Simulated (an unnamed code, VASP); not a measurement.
# Cross-check of TlCl between VASP and the unnamed code, part 3 of 3

Aim: how closely do two programs agree when they are given the same cell, functional and k mesh? The cell is generated by rule, not measured, and may not be a known phase. The cell is taken from a series of runs on this material, whose earlier steps may have relaxed, scaled, displaced or heated it; both programs get it as it stands.

VASP 6.6.1 and the unnamed code.

So far: Set-up; VASP: zone-centre phonons, PBEsol.

The structure was built from a prototype and need not be the compound's stable phase.

### Step 3. The unnamed code: zone-centre phonons, PBEsol

Level of this step: the unnamed code beside VASP: Kohn-Sham DFT, plane waves, PBEsol (unnamed code).

The unnamed code runs on its PAW soft_1 files.

The same cell, functional and mesh now go to the unnamed code, which takes its cutoff from its data sets.

The input, input.yaml:

```yaml
crystal:
  lattice:
    - [4.3475330596, 0.0, 0.0]
    - [-2.1737665298, 3.7650740734, 0.0]
    - [0.0, 0.0, 7.7244658152]
  atoms:
    - { symbol: Tl, position: [0.0, 0.0, 0.0] }
    - { symbol: Tl, position: [0.0, 0.0, 0.5] }
    - { symbol: Cl, position: [0.3333333333, 0.6666666667, 0.25] }
    - { symbol: Cl, position: [0.6666666667, 0.3333333333, 0.75] }
kpoints:
  mp_grid: { grid: [9, 9, 6] }
hamiltonian:
  xc: pbesol
  pseudopotentials: { kind: paw, paw: { folder: soft_1 }, xc_functional: pbe }
scf:
  occupations: { method: fixed }
output:
  eigenvalues: true
phonons:
  method: dfpt
  dielectric: true
  rigid_motions: translations
  raman: true
```

Command:

```
> dft run input.yaml --threads 4 --pin off --max-ram 10240MiB --backend cpu --events-out ev --progress --plain --runs-dir out
```

Numbers of over 12 decimals in the logs are rounded to 6 here.

The program printed:

```text
Engine: dft, x86_64-unknown-linux-gnu
Pseudopotentials: kind: paw
Pseudopotential: Tl, paw, valence charge 13, recommended cutoff 420 eV (normal), soft_1/Tl.paw
Pseudopotential: Cl, paw, valence charge 7, recommended cutoff 420 eV (normal), soft_1/Cl.paw
Functional definition: PBEsol
  exchange = pbesol_x
  correlation = pbesol_c
Crystal: 4 atoms, lattice volume = 126.440 Å³
Basis set: ecut = 420 eV, 2467 PW (Γ), exchange–correlation on 60×60×108 points (8 copies of the dense FFT grid, shifted against one another)
Bands: 24, of which v1, the nominal top of the filled ones, is band 20 counted from 1 (19 counted from 0)
Symmetry: 24 space group operations
k-points: 140 of 486 (irreducible under 2 space group operations, time reversal used)
Non-local potential: Tl, projectors of the file, l = 0: 2, l = 1: 2, l = 2: 2, l = 3: 1
Non-local potential: Cl, projectors of the file, l = 0: 2, l = 1: 2, l = 2: 1
PAW form: soft (Blöchl's): semilocal exchange-correlation on the pseudo side does not see the compensation charge
PAW frozen core: Tl, regenerated for the run's functional, and the local potential with it (the file was generated under x = pbe(κ = 0.804, μ = 0.219515), c = pbe(β = 0.066725))
PAW frozen core: Cl, regenerated for the run's functional, and the local potential with it (the file was generated under x = pbe(κ = 0.804, μ = 0.219515), c = pbe(β = 0.066725))
PAW one-centre angular grid: Tl, 590 points (default); XC on 64 Gauss nodes
PAW one-centre angular grid: Cl, 110 points (default); XC on 64 Gauss nodes
Initial density: superposition of atomic densities (chi_scale 0.1, normalization cell, long waves kept (reshape's long-wave potential 0.00 eV rms))
Initial wavefunctions: pseudopotential atomic-orbital guess
Functional: x = pbesol(κ = 0.804, μ = 0.123457), c = pbesol(β = 0.046)
SCF iter   1: F=—  HF=-24721.966048 eV  |F-HF|=—  |Δ(HF+E_count)|=         —  Δρ=4.12e-2  dr2=4.00e0  ethr=3.10e-3  ⟨swp⟩=5.0  Hψ=13463  notcnv=0  defer=212
preconditioner: auto → Resta (q_TF=auto, 2.252 Å⁻¹)  ε∞=4.0  [insulator: Δε(μ)=1.031 eV  Ē_g=12.105 eV  n_scr=22 (ndim 8)  ℏωp=20.9 eV  f_vac=0.023  ε∞_Penn≈4.0]
SCF iter   2: F=—  HF=-24720.710897 eV  |F-HF|=—  |Δ(HF+E_count)|=    1.26e0  Δρ=1.05e-2  dr2=2.92e-1  ethr=3.10e-3  ⟨swp⟩=3.0  Hψ=8005  notcnv=0  defer=221
SCF iter   3: F=—  HF=-24720.612889 eV  |F-HF|=—  |Δ(HF+E_count)|=   9.80e-2  Δρ=4.64e-3  dr2=4.51e-2  ethr=7.31e-4  ⟨swp⟩=3.8  Hψ=7441  notcnv=0  defer=275
SCF iter   4: F=—  HF=-24720.602054 eV  |F-HF|=—  |Δ(HF+E_count)|=   1.08e-2  Δρ=9.22e-4  dr2=2.22e-3  ethr=1.13e-4  ⟨swp⟩=3.1  Hψ=6180  notcnv=0  defer=278
SCF iter   5: F=—  HF=-24720.603156 eV  |F-HF|=—  |Δ(HF+E_count)|=   1.10e-3  Δρ=3.70e-4  dr2=2.81e-4  ethr=5.55e-6  ⟨swp⟩=2.0  Hψ=4822  notcnv=0  defer=278
SCF iter   6: F=—  HF=-24720.603686 eV  |F-HF|=—  |Δ(HF+E_count)|=   5.30e-4  Δρ=7.41e-5  dr2=9.92e-6  ethr=7.02e-7  ⟨swp⟩=2.0  Hψ=4870  notcnv=0  defer=278
SCF iter   7: F=—  HF=-24720.603720 eV  |F-HF|=—  |Δ(HF+E_count)|=   3.42e-5  Δρ=1.84e-5  dr2=4.42e-7  ethr=2.48e-8  ⟨swp⟩=2.0  Hψ=5883  notcnv=0  defer=98
SCF iter   8: F=—  HF=-24720.603719 eV  |F-HF|=—  |Δ(HF+E_count)|=   8.50e-7  Δρ=3.95e-6  dr2=1.87e-8  ethr=1.10e-9  ⟨swp⟩=2.1  Hψ=6098  notcnv=0  defer=5
SCF iter   9: F=—  HF=-24720.603719 eV  |F-HF|=—  |Δ(HF+E_count)|=   2.15e-8  Δρ=5.57e-7  dr2=5.92e-10  ethr=4.67e-11  ⟨swp⟩=2.0  Hψ=5884  notcnv=0  defer=5
SCF iter  10: F=-24720.603719 eV  HF=-24720.603719 eV  |F-HF|=1.82e-11  |Δ(HF+E_count)|=   1.01e-9  Δρ=1.43e-7  dr2=3.75e-11  ethr=1.00e-12  ⟨swp⟩=9.5  Hψ=22699  notcnv=0
SCF 1 converged in 10 iterations: F = -24720.603719 eV  dr2 = 3.75e-11
  greatest PAW one-centre occupation: 0.967 electrons in one spin orbital (limit 2), on the Tl atom at site 0 (counted from 0), in its partial waves of l = 2
NSCF: frozen V_eff on 4 k-points
DFPT response loops at Γ: preconditioner auto → Resta (q_TF=auto, 2.252 Å⁻¹)  ε∞=5.8 (no band partly filled); β = 1.00, the filter's whole step (`scf.mixing.beta` (0.50) is not read by the response loops at its default; to damp them type it under 1.00, their step now; it binds the ground state too); Broyden in place of MSR1
── the response to a field inside a basis, on 10×10×6 k-points: an SCF that follows is theirs, and a resumed run solves both again ──
Bands: 21, of which v1, the nominal top of the filled ones, is band 20 counted from 1 (19 counted from 0)
k-points: 90
Initial density: handed on by an earlier stage of this run
Initial wavefunctions: pseudopotential atomic-orbital guess (no wavefunctions were taken with the density)
Eigensolver: Dense (90 Hₖ)
SCF iter   1: F=—  HF=-24720.594980 eV  |F-HF|=—  |Δ(HF+E_count)|=         —  Δρ=9.87e-5  dr2=2.26e-6  ethr=1.00e-1
preconditioner: auto → Resta (q_TF=auto, 2.252 Å⁻¹)  ε∞=5.0  [insulator: Δε(μ)=1.881 eV  Ē_g=10.509 eV  n_scr=22 (ndim 8)  ℏωp=20.9 eV  f_vac=0.070  ε∞_Penn≈5.0]
SCF iter   2: F=—  HF=-24720.594982 eV  |F-HF|=—  |Δ(HF+E_count)|=   2.04e-6  Δρ=5.08e-5  dr2=5.73e-7  ethr=5.65e-9
SCF iter   3: F=—  HF=-24720.594983 eV  |F-HF|=—  |Δ(HF+E_count)|=   9.09e-7  Δρ=5.33e-6  dr2=1.16e-8  ethr=1.43e-9
SCF iter   4: F=—  HF=-24720.594983 eV  |F-HF|=—  |Δ(HF+E_count)|=   1.01e-8  Δρ=8.12e-7  dr2=7.93e-10  ethr=2.91e-11
[...]
DFPT response loops at Γ: mixed as the last ones told, above
SCF converged after 10 iterations
Free energy (F): -24720.603719 eV
Harris-Foulkes:  -24720.603719 eV  (|F-HF|=1.82e-11)
Internal energy: -24720.603719 eV  (E = F + TS)
E sigma→0 (E₀):  -24720.603719 eV
Fermi energy:    4.544130 eV
--- Per-component energies (eV) ---
  E_band       = -122.565254
  E_kinetic    = 834.362276
  E_local      = -2512.751987  (includes V_loc(G=0)·N_el)
  E_nonlocal   = 699.488129
  E_hartree    = 909.370572
  E_xc         = -582.959028
  E_vxc        = -479.619916  (∫ρ·V_xc dr)
  E_paw        = -21355.259902  (= ΣΔE_a)
  E_vpaw       = -482.785140  (= ΣTr[D̂ρ^β])
  E_aug_tail   = 0.000133  (compensation charges beyond the density's cutoff)
  E_ewald      = -2713.087442
  E_core_change = 0.233530  (= ΣΔE_core)
  E_smearing   = -0.000000  (= −TS)
  E_closure    = -0.000000  (closes the sum)
  Σ components = -24720.603719   (vs F -24720.603719, Δ=0.00e0)
--- Band table (eV; the first three rows and the last of 140) ---
  k-point 0: bands = [... 16 lower, 2.3413, 2.5480, 2.5480, 4.5441, 6.3251, 9.8000, 9.8000, 10.6218]
  k-point 1: bands = [... 16 lower, 2.3556, 2.5346, 2.5346, 4.2663, 6.6905, 9.8304, 9.8304, 10.5232]
  k-point 2: bands = [... 16 lower, 2.4976, 2.4976, 2.6341, 3.7272, 7.4892, 9.6031, 9.9250, 9.9250]
  k-point 139: bands = [... 16 lower, 2.1192, 2.1192, 3.3763, 3.3763, 7.7867, 7.7867, 9.1865, 9.1865]
--- Phonons (Γ-DFPT): 4 representative perturbations + reference, on 140 of 486 k-points (Σ response iterations 12) ---
  k mesh reduced under 2 symmetry operations, with k and −k counted as one. Each operation leaves every solved perturbation unchanged. A smaller set is not considered because the run solves the response to a homogeneous field
  ASR residual: 9.434e-5 → 0.000e0 eV/Å²; symmetrization residual: 2.381e-5 eV/Å²
  ASR residual per site (eV/Å²): 9.43e-5 9.43e-5 5.75e-5 5.75e-5
  Γ frequencies (cm⁻¹): 0.00 0.00 0.00 26.53 26.53 70.43 73.12 79.75 79.75 108.62 108.62 160.64
  ε∞ (high-frequency dielectric tensor):
        4.370506     0.000000     0.000000
        0.000000     4.370506     0.000000
        0.000000     0.000000     5.064358
  ε⁰ (static dielectric tensor: ions relaxed, cell fixed):
       16.906345     0.000000    -0.000000
        0.000000    16.906345    -0.000000
       -0.000000    -0.000000    28.266619
  ε⁰ − ε∞ (ionic part):
       12.535839     0.000000    -0.000000
        0.000000    12.535839    -0.000000
       -0.000000    -0.000000    23.202261
  softest optical mode at Γ: 26.53 cm⁻¹; the repairs (sum rule, projections) moved no ω² at Γ by more than (1.62 cm⁻¹)²
  Born effective charges Z* (e; rows j = field, columns β = displacement):
    site 0:
         1.75905    0.00000   -0.00000
         0.00000    1.75905   -0.00000
         0.00000   -0.00000    2.11365
    site 1:
         1.75905    0.00000    0.00000
         0.00000    1.75905    0.00000
        -0.00000    0.00000    2.11365
    site 2:
        -1.75905   -0.00000   -0.00000
        -0.00000   -1.75905    0.00000
         0.00000    0.00000   -2.11365
    site 3:
        -1.75905    0.00000   -0.00000
         0.00000   -1.75905    0.00000
         0.00000    0.00000   -2.11365
  Z* charge neutrality: 3.141e-3 e pre-enforcement
  solved inside a basis spanned on kpoints, on 10×10×6 k-points transformed towards the longest dipole: ε∞ is read to err by 1.8e-2, Z* by 1.7e-2 e (field_mesh: kpoints solves on kpoints); Z* is corrected for what the basis lacks
  Raman tensors (in the event stream and the table raman_tensors.tsv): an entry may err by 3.8e-3 Å², one of the second-order susceptibility by 4.4e-20 pm/V (basis, points and sum rule); their sum over the sites missed zero by 8.882e-16 Å² ahead of its enforcement
  optical modes at Γ without the LO–TO term, one row a degenerate level:
      ω (cm⁻¹)  modes    IR ((D/Å)²/amu)  static Raman (Å⁴/amu)  depolarisation
         26.53      2             0.0000                 0.0000               —
         70.43      1             6.8235                 0.0000               —
         73.12      1             0.0000                 0.0000               —
         79.75      2             9.4521                 0.0000               —
        108.62      2             0.0000               149.0685           0.750
        160.64      1             0.0000                 0.0000               —
  optical modes at Γ + LO–TO along q̂ = [1.0000, 0.0000, 0.0000]:
      ω (cm⁻¹)  modes    IR ((D/Å)²/amu)  static Raman (Å⁴/amu)  depolarisation
         26.53      2             0.0000                 0.0000               —
         70.43      1             6.8235                 0.0000               —
         73.12      1             0.0000                 0.0000               —
         79.75      1             4.7261                 0.0000               —
        108.62      2             0.0000               149.0685           0.750
        156.84      1             4.7261                 0.0000               —
        160.64      1             0.0000                 0.0000               —
  optical modes at Γ + LO–TO along q̂ = [0.0000, 1.0000, 0.0000]:
      ω (cm⁻¹)  modes    IR ((D/Å)²/amu)  static Raman (Å⁴/amu)  depolarisation
         26.53      2             0.0000                 0.0000               —
         70.43      1             6.8235                 0.0000               —
         73.12      1             0.0000                 0.0000               —
         79.75      1             4.7261                 0.0000               —
        108.62      2             0.0000               149.0685           0.750
        156.84      1             4.7261                 0.0000               —
        160.64      1             0.0000                 0.0000               —
  optical modes at Γ + LO–TO along q̂ = [0.0000, 0.0000, 1.0000]:
      ω (cm⁻¹)  modes    IR ((D/Å)²/amu)  static Raman (Å⁴/amu)  depolarisation
         26.53      2             0.0000                 0.0000               —
         73.12      1             0.0000                 0.0000               —
         79.75      2             9.4521                 0.0000               —
        108.62      2             0.0000               149.0685           0.750
        160.64      1             0.0000                 0.0000               —
        166.40      1             6.8235                 0.0000               —
```

The job ended after 3.9 min (4 threads of Intel Xeon Platinum 8488C (Sapphire Rapids), shared host; peak memory 2.3 GiB).

The column dr2 measures how far the density is from self-consistency, as an energy; F and HF (Harris–Foulkes) agree once it is small.

### Step 4. Differences

Known differences besides the potentials themselves: fixed occupations in the unnamed code, narrow Gaussian smearing in VASP; VASP's response is taken on the typed mesh, the unnamed code refines its own for the field response alone; the cutoff is 420 eV in the unnamed code and 500 eV in VASP; the unnamed code makes its cores anew for this functional, VASP keeps those of its PBE data sets. Total energies have different zeros and are not compared.

Compared:

```
                                     quantity  unnamed  VASP  difference
                                        ε∞ xx    4.37   4.38     -0.15 %
                                        ε∞ yy    4.37   4.38     -0.15 %
                                        ε∞ zz    5.06   5.08     -0.26 %
Born charge of Tl1 (mean of the diagonal) (e)    1.88   1.88        0.00
Born charge of Cl3 (mean of the diagonal) (e)   -1.88  -1.88        0.00
                   optical mode 1 to 2 (cm⁻¹)    26.5   26.2        +0.4
                        optical mode 3 (cm⁻¹)    70.4   70.9     -0.66 %
                        optical mode 4 (cm⁻¹)    73.1   73.0     +0.13 %
                   optical mode 5 to 6 (cm⁻¹)    79.8   80.4     -0.83 %
                   optical mode 7 to 8 (cm⁻¹)   108.6  108.9     -0.26 %
                        optical mode 9 (cm⁻¹)   160.6  161.0     -0.22 %
```

Modes are paired by rising frequency, not by their patterns, so a pair may set unlike modes beside each other; they are those without the splitting of longitudinal modes.

### Step 5. Summary of results

| Quantity | Value |
| --- | --- |
| r.m.s. difference of the optical zone-centre modes, each program's sorted by frequency (zone-centre phonons, PBEsol) | 0.43 cm⁻¹ |
| difference in optical mode 5 to 6 (zone-centre phonons, PBEsol) | -0.8 % |

What this shows: The r.m.s. difference of the optical zone-centre modes, each program's sorted by frequency is 0.43 cm⁻¹ (zone-centre phonons, PBEsol). Among the rows given in per cent, the largest difference of the zone-centre phonons, PBEsol pair is in optical mode 5 to 6, -0.8 %. Such differences can come from data sets, numerical settings and the points named under the comparisons, not from the functional's error against experiment.

[Lines on the potential files, build, host, timing and source positions are cut from VASP's logs without a mark.]

[Logs are printed without paths, hosts, clocks, repeated set-up lines and the standing remarks that a program may print on its own settings, such as how far it seeks lower states.]

[Hosts, paths, dates, database ids (printed as entryN), source tags and the programs' standing remarks are cut or masked in the printed files.]

[VASP runs that did not converge can be left out without a line of their own.]
